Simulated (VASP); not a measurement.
Write the native input for VASP 6.6.1 that does the following.

* Task: single point
* Functional: LDA
* Potentials or basis: VASP PAW LDA potentials, release 64 (Co)
* Cutoff: 520 eV
* k mesh: 16 × 16 × 16
* Occupations: fermi-dirac, width 0.1 eV
* Spin: no spin polarisation
* Dipole correction: no
* Further INCAR settings: ALGO = Normal; EDIFF = 1e-06; NBANDS = 10

The structure of Co lies in POSCAR:

```
Co
1.0
    2.1947034553      0.0000000000      0.0000000000
    0.0000000000      2.1947034553      0.0000000000
    0.0000000000      0.0000000000      2.1947034553
Co
1
Direct
    0.0000000000      0.0000000000      0.0000000000
```

This isn't the form of Co at room conditions, which is hcp.

The input as run:

INCAR

```
SYSTEM = Co
PREC     = Accurate       ! precision mode
ENCUT    = 520            ! plane-wave cutoff, eV
EDIFF    = 1E-6           ! SCF threshold, eV
ISMEAR   = -1             ! smearing method
SIGMA    = 0.1            ! smearing width, eV
LREAL    = .FALSE.        ! projectors in reciprocal space
LASPH    = .TRUE.         ! aspherical terms in the spheres
NELM     = 60             ! most SCF steps
ALGO     = Normal         ! electronic algorithm
ISIF     = 2              ! what is computed and relaxed
LWAVE    = .FALSE.        ! write WAVECAR
LCHARG   = .FALSE.        ! write CHGCAR
GGA      = CA             ! functional
NBANDS   = 10             ! bands
```

KPOINTS

```
Automatic mesh
0
G
  16 16 16
  0 0 0
```

Potentials or basis: VASP PAW LDA potentials, release 64 (Co).

Run with:

```bash
$ cat potpaw_LDA.64/Co/POTCAR > POTCAR
$ mpirun -np 1 vasp_std > vasp.out
```

Results of the run:

```
Pressure               : 9.1 GPa
Band gap on the k mesh : none (metal or under the smearing width)
```

Caveat: the run has no spin polarisation.

Run time: 4.8 s on 1 thread of Intel(R) Xeon(R) Platinum 8559C (Emerald Rapids) (shared host), peak memory 0.12 GiB.
